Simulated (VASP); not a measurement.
Consider the following.

CdSe is modelled in the cubic space group F-43m (No. 216), the zinc blende structure, Pearson symbol cF8. Lattice parameters: a = b = c = 6.1913 Å, α = β = γ = 90.00°. Cd on 4a is surrounded by 4 Se at 2.681 Å (tetrahedral). Se on 4d is surrounded by 4 Cd at 2.681 Å (tetrahedral). (Neighbours: up to the widest gap in distance over summed covalent radii, below 1.35, at either atom; cation-cation and far metal-metal contacts left out.)
(The calculation used a cell of 2 atoms; values per cell refer to that cell.)

Level of theory: PBE GGA, VASP's PBE PAW potentials (set 64) (plane waves; VASP). Settings: 480 eV cut-off, 8×8×8 Γ-centred mesh, Gaussian smearing of 0.050 eV, potentials Cd Se.

Each relaxation starts from this cell; other phases were not tried.

### Question
The cell is relaxed at 15 GPa. What happens?

### Answer
The volume per atom goes from 29.67 to 24.31 Å³ (-18.0 %), and the cell becomes a = 5.7941 Å, b = 5.7941 Å, c = 5.7941 Å, α = 90.00°, β = 90.00°, γ = 90.00°, space group F-43m. The gap on the mesh goes from 0.50 to 0.91 eV.

### Question
The cell is relaxed at 30 GPa. What happens?

### Answer
The volume per atom goes from 29.67 to 21.75 Å³ (-26.7 %), and the cell becomes a = b = c = 5.582 Å, α = β = γ = 90.00°, space group F-43m. The gap on the mesh goes from 0.50 to 1.11 eV.

Failed runs are left out, and for metals the shear rows, which the mesh's noise covers.

The compound is CdSe in the zinc blende structure, whereas wurtzite is the usual form.
